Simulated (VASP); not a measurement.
# A VASP study of H2CO (PBEsol): structure first, properties next

What structure does H2CO take at this level, and what are its properties? The steps: relaxing cell and atoms (PBEsol), second relaxation, single point with fields (PBEsol), bands along the symmetry lines (PBEsol), density of states (PBEsol), volume scan with PBEsol, fit for PBEsol and response to an electric field (PBEsol). The start is a computed cell from the Materials Project.

Program: VASP 6.6.1. Level of theory: PBEsol; plane waves and PAW (H, C, O). Results are calculated unless marked as measured.

## (1) The starting structure

Before any relaxation, the start is as follows. It takes space group R3c (No. 161, trigonal). Conventional cell: a = 9.518 Å, b = 9.518 Å, c = 8.403 Å, α = 90.00°, β = 90.00°, γ = 120.00°. Nearest to H lie 1 C at 1.09 Å. Nearest to H lie 1 C at 1.11 Å. Nearest to C lie 2 H at 1.09 to 1.11 Å and 2 O at 1.43 Å. O has 2 C at 1.43 Å nearest. Farther neighbours and most contacts between anions are not listed.

## (2) Relaxing cell and atoms (PBEsol)

The start need not lie at this functional's minimum. ISIF = 3 frees volume, shape and positions, and EDIFFG sets the threshold on forces and stress at which the search stops. PBEsol restores the gradient expansion of exchange and is tuned for the cells of solids.

INCAR reads:

```
SYSTEM = H2CO
PREC = Accurate
ENCUT = 520
EDIFF = 1E-06
NELM = 100
ISMEAR = 0
SIGMA = 0.05
LREAL = Auto
ALGO = Fast
GGA = PS
NBANDS = 60
LORBIT = 11
LWAVE = .FALSE.
LCHARG = .FALSE.
KPAR = 8
IBRION = 2
NSW = 60
ISIF = 3
EDIFFG = -0.01
```

POSCAR reads:

```
H2CO
1.0
    4.7587870374      2.7474869771      2.8008484363
   -4.7587870374      2.7474869771      2.8008484363
    0.0000000000     -5.4949739542      2.8008484363
H C O
12 6 6
Direct
    0.7341910000      0.4494960000      0.2419840000
    0.4494960000      0.2419840000      0.7341910000
    0.2419840000      0.7341910000      0.4494960000
    0.2341910000      0.7419840000      0.9494960000
    0.7419840000      0.9494960000      0.2341910000
    0.9494960000      0.2341910000      0.7419840000
    0.8061790000      0.6425020000      0.5225150000
    0.6425020000      0.5225150000      0.8061790000
    0.1425020000      0.3061790000      0.0225150000
    0.3061790000      0.0225150000      0.1425020000
    0.0225150000      0.1425020000      0.3061790000
    0.5225150000      0.8061790000      0.6425020000
    0.0105620000      0.1729100000      0.8922190000
    0.5105620000      0.3922190000      0.6729100000
    0.3922190000      0.6729100000      0.5105620000
    0.1729100000      0.8922190000      0.0105620000
    0.8922190000      0.0105620000      0.1729100000
    0.6729100000      0.5105620000      0.3922190000
    0.4843110000      0.6039870000      0.3201450000
    0.6039870000      0.3201450000      0.4843110000
    0.3201450000      0.4843110000      0.6039870000
    0.9843110000      0.8201450000      0.1039870000
    0.8201450000      0.1039870000      0.9843110000
    0.1039870000      0.9843110000      0.8201450000
```

KPOINTS reads:

```
Automatic mesh
0
Gamma
4 4 4
0 0 0
```

PAW data sets: H, C and O (PBE family, release 64).

Command:

```sh
$ mpirun -np 8 vasp_std
```

Log:

```text
[banner, memory and clock lines left out]
running    8 mpi-ranks, on    1 nodes
 distrk:  each k-point on    1 cores,    8 groups
 distr:  one band on    1 cores,    1 groups

 POSCAR found type information on POSCAR H C O
 POSCAR found :  3 types and      24 ions
|                                                                             |
|           W    W    AA    RRRRR   N    N  II  N    N   GGGG   !!!           |
|           W    W   A  A   R    R  NN   N  II  NN   N  G    G  !!!           |
|           W    W  A    A  R    R  N N  N  II  N N  N  G       !!!           |
|           W WW W  AAAAAA  RRRRR   N  N N  II  N  N N  G  GGG   !            |
|           WW  WW  A    A  R   R   N   NN  II  N   NN  G    G                |
|           W    W  A    A  R    R  N    N  II  N    N   GGGG   !!!           |
|                                                                             |
|     For optimal performance we recommend to set                             |
|       NCORE = 2 up to number-of-cores-per-socket                            |
|     NCORE specifies how many cores store one orbital (NPAR=cpu/NCORE).      |
|     This setting can greatly improve the performance of VASP for DFT.       |
|     The default, NCORE=1 might be grossly inefficient on modern             |
|     multi-core architectures or massively parallel machines. Do your        |
|     Unfortunately you need to use the default for GW and RPA                |
|     calculations (for HF NCORE is supported but not extensively tested      |
|     yet).                                                                   |
|                                                                             |

|                                                                             |
|               ----> ADVICE to this user running VASP <----                  |
|                                                                             |
|     You enforced a specific xc type in the INCAR file but a different       |
|     [... a line on the potential file left out ...]
|     I HOPE YOU KNOW WHAT YOU ARE DOING!                                     |
|                                                                             |

 LDA part: xc-table for (Slater+PW92), standard interpolation
 POSCAR, INCAR and KPOINTS ok, starting setup
 FFT: planning ... GRIDC
 FFT: planning ... GRID_SOFT
 FFT: planning ... GRID
 WAVECAR not read
 entering main loop
       N       E                     dE             d eps       ncg     rms          rms(c)
DAV:   1     0.345722791582E+03    0.34572E+03   -0.34726E+04  1560   0.108E+03
DAV:   2    -0.115285265906E+03   -0.46101E+03   -0.44272E+03  1968   0.252E+02
DAV:   3    -0.147576293097E+03   -0.32291E+02   -0.32028E+02  1960   0.673E+01
DAV:   4    -0.148028913098E+03   -0.45262E+00   -0.45128E+00  2088   0.868E+00
DAV:   5    -0.148035331461E+03   -0.64184E-02   -0.64134E-02  1984   0.995E-01    0.190E+01
RMM:   6    -0.141723693964E+03    0.63116E+01   -0.76677E+00  1560   0.945E+00    0.977E+00
RMM:   7    -0.140419004513E+03    0.13047E+01   -0.32281E+00  1560   0.594E+00    0.357E+00
RMM:   8    -0.140368476087E+03    0.50528E-01   -0.21613E-01  1560   0.187E+00    0.101E+00
RMM:   9    -0.140376428033E+03   -0.79519E-02   -0.40608E-02  1560   0.774E-01    0.245E-01
RMM:  10    -0.140379562932E+03   -0.31349E-02   -0.75718E-03  1560   0.345E-01    0.102E-01
RMM:  11    -0.140379575924E+03   -0.12992E-04   -0.14918E-03  1561   0.143E-01    0.426E-02
RMM:  12    -0.140379703201E+03   -0.12728E-03   -0.73914E-04  1560   0.932E-02    0.376E-02
RMM:  13    -0.140379683769E+03    0.19432E-04   -0.14185E-04  1560   0.435E-02    0.783E-03
RMM:  14    -0.140379688722E+03   -0.49526E-05   -0.32172E-05  1576   0.195E-02    0.981E-03
RMM:  15    -0.140379687784E+03    0.93757E-06   -0.10920E-05  1513   0.106E-02    0.407E-04
RMM:  16    -0.140379688032E+03   -0.24769E-06   -0.24812E-06  1206   0.429E-03
   1 F= -.14037969E+03 E0= -.14037969E+03  d E =-.140380E+03
 curvature:   0.00 expect dE= 0.000E+00 dE for cont linesearch  0.000E+00
 trial: gam= 0.00000 g(F)=  0.122E+00 g(S)=  0.283E-01 ort = 0.000E+00 (trialstep = 0.100E+01)
 search vector abs. value=  0.150E+00
 bond charge predicted
       N       E                     dE             d eps       ncg     rms          rms(c)
DAV:   1    -0.140260690180E+03    0.11900E+00   -0.19844E+01  1760   0.187E+01    0.117E+00
RMM:   2    -0.140298356071E+03   -0.37666E-01   -0.53847E-01  1560   0.313E+00    0.687E-01
RMM:   3    -0.140297528164E+03    0.82791E-03   -0.39028E-02  1560   0.909E-01    0.331E-01
RMM:   4    -0.140296867472E+03    0.66069E-03   -0.65754E-03  1560   0.364E-01    0.537E-02
RMM:   5    -0.140296933882E+03   -0.66410E-04   -0.80508E-04  1561   0.128E-01    0.335E-02
RMM:   6    -0.140296954384E+03   -0.20502E-04   -0.21668E-04  1560   0.599E-02    0.126E-02
RMM:   7    -0.140296958085E+03   -0.37012E-05   -0.51537E-05  1584   0.279E-02    0.918E-03
RMM:   8    -0.140296959368E+03   -0.12827E-05   -0.11703E-05  1497   0.133E-02    0.491E-03
RMM:   9    -0.140296959656E+03   -0.28847E-06   -0.38878E-06  1279   0.745E-03
   2 F= -.14029696E+03 E0= -.14029696E+03  d E =0.827284E-01
[... from here on, the cycles between the ionic steps are left out ...]
   3 F= -.14040439E+03 E0= -.14040439E+03  d E =-.247036E-01
   4 F= -.14040574E+03 E0= -.14040574E+03  d E =-.134592E-02
   5 F= -.14040665E+03 E0= -.14040665E+03  d E =-.225499E-02
   6 F= -.14040843E+03 E0= -.14040843E+03  d E =-.178715E-02
   7 F= -.14040844E+03 E0= -.14040844E+03  d E =-.179636E-02
   8 F= -.14040975E+03 E0= -.14040975E+03  d E =-.130702E-02
   9 F= -.14041207E+03 E0= -.14041207E+03  d E =-.363038E-02
  10 F= -.14040935E+03 E0= -.14040935E+03  d E =-.902036E-03
  11 F= -.14041236E+03 E0= -.14041236E+03  d E =-.391975E-02
  12 F= -.14041418E+03 E0= -.14041418E+03  d E =-.181665E-02
  13 F= -.14041723E+03 E0= -.14041723E+03  d E =-.486234E-02
  14 F= -.14041753E+03 E0= -.14041753E+03  d E =-.516906E-02
  15 F= -.14041836E+03 E0= -.14041836E+03  d E =-.599792E-02
  16 F= -.14042061E+03 E0= -.14042061E+03  d E =-.224483E-02
  17 F= -.14042156E+03 E0= -.14042156E+03  d E =-.320291E-02
  18 F= -.14042194E+03 E0= -.14042194E+03  d E =-.357638E-02
  19 F= -.14042301E+03 E0= -.14042301E+03  d E =-.106796E-02
  20 F= -.14042539E+03 E0= -.14042539E+03  d E =-.345701E-02
  21 F= -.14042637E+03 E0= -.14042637E+03  d E =-.443102E-02
  22 F= -.14042660E+03 E0= -.14042660E+03  d E =-.466136E-02
  23 F= -.14042696E+03 E0= -.14042696E+03  d E =-.364578E-03
  24 F= -.14042701E+03 E0= -.14042701E+03  d E =-.414670E-03
  25 F= -.14042714E+03 E0= -.14042714E+03  d E =-.125134E-03
  26 F= -.14042743E+03 E0= -.14042743E+03  d E =-.415254E-03
  27 F= -.14042761E+03 E0= -.14042761E+03  d E =-.593633E-03
  28 F= -.14042769E+03 E0= -.14042769E+03  d E =-.789903E-04
  29 F= -.14042791E+03 E0= -.14042791E+03  d E =-.302458E-03
  30 F= -.14042830E+03 E0= -.14042830E+03  d E =-.694992E-03
  31 F= -.14042884E+03 E0= -.14042884E+03  d E =-.122849E-02
  32 F= -.14042888E+03 E0= -.14042888E+03  d E =-.127534E-02
  33 F= -.14042901E+03 E0= -.14042901E+03  d E =-.140717E-02
  34 F= -.14042941E+03 E0= -.14042941E+03  d E =-.399371E-03
  35 F= -.14043027E+03 E0= -.14043027E+03  d E =-.125672E-02
  36 F= -.14043031E+03 E0= -.14043031E+03  d E =-.129285E-02
  37 F= -.14043058E+03 E0= -.14043058E+03  d E =-.156689E-02
  38 F= -.14043092E+03 E0= -.14043092E+03  d E =-.340682E-03
  39 F= -.14043108E+03 E0= -.14043108E+03  d E =-.494901E-03
  40 F= -.14043108E+03 E0= -.14043108E+03  d E =-.498680E-03
  41 F= -.14043121E+03 E0= -.14043121E+03  d E =-.128295E-03
  42 F= -.14043123E+03 E0= -.14043123E+03  d E =-.155295E-03
  43 F= -.14043130E+03 E0= -.14043130E+03  d E =-.602981E-04
  44 F= -.14043134E+03 E0= -.14043134E+03  d E =-.101806E-03
 curvature:  -0.96 expect dE=-0.173E-03 dE for cont linesearch -0.534E-07
 trial: gam= 0.78272 g(F)=  0.171E-03 g(S)=  0.921E-05 ort =-0.521E-05 (trialstep = 0.436E+00)
 search vector abs. value=  0.470E-03
 bond charge predicted
       N       E                     dE             d eps       ncg     rms          rms(c)
DAV:   1    -0.140431409001E+03   -0.72380E-04   -0.40013E-03  1584   0.277E-01    0.402E-02
RMM:   2    -0.140431380716E+03    0.28286E-04   -0.10308E-04  1560   0.413E-02    0.128E-02
RMM:   3    -0.140431379592E+03    0.11234E-05   -0.16795E-05  1560   0.161E-02    0.509E-03
RMM:   4    -0.140431379608E+03   -0.15569E-07   -0.19217E-06  1110   0.571E-03
  45 F= -.14043138E+03 E0= -.14043138E+03  d E =-.430502E-04
 trial-energy change:   -0.000043  1 .order   -0.000045   -0.000077   -0.000013
 step:   0.5286(harm=  0.5286)  dis= 0.00065  next Energy=  -140.431383 (dE=-0.466E-04)
 reached required accuracy - stopping structural energy minimisation
```

Run time: 14 min. Hardware: 8 MPI ranks of Intel Xeon Platinum 8259CL at 2.50GHz (Skylake/Cascade Lake), shared host; peak memory 3.7 GiB.

Lines that name or quote the potential files are left out of all logs, and their timing lines are given in words.

OUTCAR, selected parts (step 2):

```text
ion  position               nearest neighbor table
   1  0.734  0.449  0.242-  18 1.09
   2  0.449  0.242  0.734-  14 1.09
   3  0.242  0.734  0.449-  15 1.09
   4  0.234  0.742  0.949-  16 1.09
   5  0.742  0.949  0.234-  17 1.09
   6  0.949  0.234  0.742-  13 1.09
   7  0.806  0.643  0.523-  18 1.11
   8  0.643  0.523  0.806-  14 1.11
   9  0.143  0.306  0.023-  13 1.11
  10  0.306  0.023  0.143-  16 1.11
  11  0.023  0.143  0.306-  17 1.11
  12  0.523  0.806  0.643-  15 1.11
  13  0.011  0.173  0.892-   6 1.09   9 1.11  23 1.43  24 1.43
  14  0.511  0.392  0.673-   2 1.09   8 1.11  21 1.43  20 1.43
  15  0.392  0.673  0.511-   3 1.09  12 1.11  19 1.43  21 1.43
  16  0.173  0.892  0.011-   4 1.09  10 1.11  24 1.43  22 1.43
  17  0.892  0.011  0.173-   5 1.09  11 1.11  22 1.43  23 1.43
  18  0.673  0.511  0.392-   1 1.09   7 1.11  20 1.43  19 1.43
  19  0.484  0.604  0.320-  15 1.43  18 1.43
  20  0.604  0.320  0.484-  18 1.43  14 1.43
  21  0.320  0.484  0.604-  14 1.43  15 1.43
  22  0.984  0.820  0.104-  17 1.43  16 1.43
  23  0.820  0.104  0.984-  13 1.43  17 1.43
  24  0.104  0.984  0.820-  16 1.43  13 1.43

  LATTYP: Found a trigonal (rhomboedric) cell.
 ALAT       =     6.1676162915
 COS(alpha) =    -0.1906602133

 Subroutine GETGRP returns: Found  6 space group operations
 (whereof  3 operations were pure point group operations)

The static configuration has the point symmetry C_3 .
 The point group associated with its full space group is C_3v.

 Found     13 irreducible k-points:

   k-points           NKPTS =     13   k-points in BZ     NKDIM =     13   number of bands    NBANDS=     60

   dimension x,y,z NGX =    48 NGY =   48 NGZ =   48
   dimension x,y,z NGXF=    96 NGYF=   96 NGZF=   96

   ENCUT  =  520.0 eV  38.22 Ry    6.18 a.u.  11.47 11.47 11.47*2*pi/ulx,y,z

   NELECT =      72.0000    total number of electrons

 k-points in reciprocal lattice and weights: Automatic mesh
   0.00000000  0.00000000  0.00000000       0.016
   0.25000000 -0.00000000  0.00000000       0.094
   0.50000000 -0.00000000  0.00000000       0.047
   0.25000000  0.25000000  0.00000000       0.094
   0.50000000  0.25000000  0.00000000       0.188
  -0.25000000  0.25000000  0.00000000       0.094
   0.50000000  0.50000000  0.00000000       0.047
   0.25000000  0.25000000  0.25000000       0.031
   0.50000000  0.25000000  0.25000000       0.094
  -0.25000000  0.25000000  0.25000000       0.094
   0.50000000  0.50000000  0.25000000       0.094
  -0.25000000  0.50000000  0.25000000       0.094
   0.50000000  0.50000000  0.50000000       0.016

 average (electrostatic) potential at core
       1 -36.5630       2 -36.5630       3 -36.5630       4 -36.5630       5 -36.5630
       6 -36.5630       7 -36.3608       8 -36.3608       9 -36.3608      10 -36.3608
      11 -36.3608      12 -36.3608      13 -55.7505      14 -55.7505      15 -55.7505
      16 -55.7505      17 -55.7505      18 -55.7505      19 -75.8301      20 -75.8301
      21 -75.8301      22 -75.8301      23 -75.8301      24 -75.8301

 E-fermi :  -0.5568

 k-point     1 :       0.0000    0.0000    0.0000
  band No.  band energies     occupation
    ...
     32      -1.9473      2.00000
     33      -1.9473      2.00000
     34      -1.6170      2.00000
     35      -1.6170      2.00000
     36      -0.7733      2.00000
     37       5.5401      0.00000
     38       5.8944      0.00000
     39       5.8944      0.00000
     40       6.3026      0.00000
     41       6.3026      0.00000
    ...

 k-point     2 :       0.2500   -0.0000    0.0000
  band No.  band energies     occupation
    ...
     32      -1.9206      2.00000
     33      -1.9036      2.00000
     34      -1.6816      2.00000
     35      -1.6566      2.00000
     36      -1.0108      2.00000
     37       5.5290      0.00000
     38       5.8336      0.00000
     39       5.8522      0.00000
     40       5.9655      0.00000
     41       6.7011      0.00000
    ...

 k-point     3 :       0.5000   -0.0000    0.0000
  band No.  band energies     occupation
    ...
     32      -1.8342      2.00000
     33      -1.7752      2.00000
     34      -1.7752      2.00000
     35      -1.5297      2.00000
     36      -1.5297      2.00000
     37       5.6813      0.00000
     38       5.6813      0.00000
     39       5.7950      0.00000
     40       5.7950      0.00000
     41       7.2516      0.00000
    ...

  Total       -0.0194714     -0.0194714      0.0058612      0.0000000      0.0000000      0.0000000
  in kB       -0.1529806     -0.1529806      0.0460494      0.0000000      0.0000000      0.0000000
  external PRESSURE =      -0.0866373 kB  Pullay stress =       0.0000000 kB

  energy-cutoff  :      520.00
  volume of cell :      203.93
      direct lattice vectors                 reciprocal lattice vectors
     4.667282467  2.694656789  2.702416903     0.107128721  0.061850796  0.123346377
    -4.667282467  2.694656789  2.702416903    -0.107128721  0.061850796  0.123346377
     0.000000000 -5.389313578  2.702416903     0.000000000 -0.123701592  0.123346377

 POSITION                                       TOTAL-FORCE (eV/Angst)
 -----------------------------------------------------------------------------------
      1.36082      1.91621      3.84198         0.003908     -0.003069      0.002490
      0.97908     -2.13661      3.84198        -0.004612     -0.001850      0.002490
     -2.33990      0.22040      3.84198         0.000703      0.004919      0.002490
     -2.32738     -2.47426      5.19319        -0.000703      0.004919      0.002490
     -0.97908      3.25270      5.19319         0.004612     -0.001850      0.002490
      3.30646     -0.77845      5.19319        -0.003908     -0.003069      0.002490
      0.76815      1.08676      5.36655         0.004082     -0.003413      0.000179
      0.55709     -1.20862      5.36655        -0.004996     -0.001828      0.000179
     -0.76815      1.08676      1.31293        -0.004082     -0.003413      0.000179
      1.32523      0.12186      1.31293        -0.000915      0.005241      0.000179
     -0.55709     -1.20862      1.31293         0.004996     -0.001828      0.000179
     -1.32523      0.12186      5.36655         0.000915      0.005241      0.000179
     -0.77046     -4.30475      2.90166        -0.006035      0.001926     -0.000721
      0.55403     -1.20952      4.25287        -0.001350     -0.006189     -0.000721
     -1.32449      0.12495      4.25287        -0.004685      0.004263     -0.000721
     -3.34279      2.81961      2.90166         0.004685      0.004263     -0.000721
      4.11325      1.48514      2.90166         0.001350     -0.006189     -0.000721
      0.77046      1.08457      4.25287         0.006035      0.001926     -0.000721
     -0.56089      1.22399      3.78273        -0.007843     -0.002338     -0.001948
      1.34045     -0.12625      3.78273         0.001897      0.007961     -0.001948
     -0.77956     -1.09774      3.78273         0.005946     -0.005623     -0.001948
      0.77956      4.29157      5.13393        -0.005946     -0.005623     -0.001948
      3.32683     -2.82091      5.13393        -0.001897      0.007961     -0.001948
     -4.10639     -1.47067      5.13393         0.007843     -0.002338     -0.001948
 -----------------------------------------------------------------------------------
    total drift:                               -0.000000      0.000001      0.000592

  FREE ENERGIE OF THE ION-ELECTRON SYSTEM (eV)
  ---------------------------------------------------
  free  energy   TOTEN  =      -140.4313796080 eV

  energy  without entropy=     -140.4313796079  energy(sigma->0) =     -140.43137961

 reached required accuracy - stopping structural energy minimisation

 total charge
# of ion       s       p       d       tot
------------------------------------------
    1        0.641   0.045   0.000   0.686
    2        0.641   0.045   0.000   0.686
    3        0.641   0.045   0.000   0.686
    4        0.641   0.045   0.000   0.686
    5        0.641   0.045   0.000   0.686
    6        0.641   0.045   0.000   0.686
    7        0.633   0.043   0.000   0.677
    8        0.633   0.043   0.000   0.677
    9        0.633   0.043   0.000   0.677
   10        0.633   0.043   0.000   0.677
   11        0.633   0.043   0.000   0.677
   12        0.633   0.043   0.000   0.677
   13        0.831   1.677   0.000   2.508
   14        0.831   1.677   0.000   2.508
   15        0.831   1.677   0.000   2.508
   16        0.831   1.677   0.000   2.508
   17        0.831   1.677   0.000   2.508
   18        0.831   1.677   0.000   2.508
   19        1.557   3.560   0.000   5.117
   20        1.557   3.560   0.000   5.117
   21        1.557   3.560   0.000   5.117
   22        1.557   3.560   0.000   5.117
   23        1.557   3.560   0.000   5.117
   24        1.557   3.560   0.000   5.117
--------------------------------------------------
tot         21.977  31.952   0.000  53.929

[... 3 further parts left out ...]
```

The gap is read on the k-mesh alone, so it is an upper bound where the band edges lie off the mesh. The bonds form molecules, held to each other by dispersion, which PBEsol lacks, so the spacing between them is unreliable. The PAW data sets were made with PBE, which is usual practice but a small mismatch for other functionals. The run keeps the 6 symmetry operations of its start, so it cannot find a distortion of lower symmetry.

(Continued in part 2 of 8.)

[Lines on the potential files, build, host, timing and source positions are cut from VASP's logs without a mark.]

[Logs are printed without paths, hosts, clocks, repeated set-up lines and the standing remarks that a program may print on its own settings, such as how far it seeks lower states.]

[Hosts, paths, dates, database ids (printed as entryN), source tags and the programs' standing remarks are cut or masked in the printed files.]

[A measured line is paired with the nearest computed mode of its activity, which favours agreement.]

[In band tables of VASP the shares of atoms and orbitals are scaled to a sum of 1 inside the atoms' spheres.]
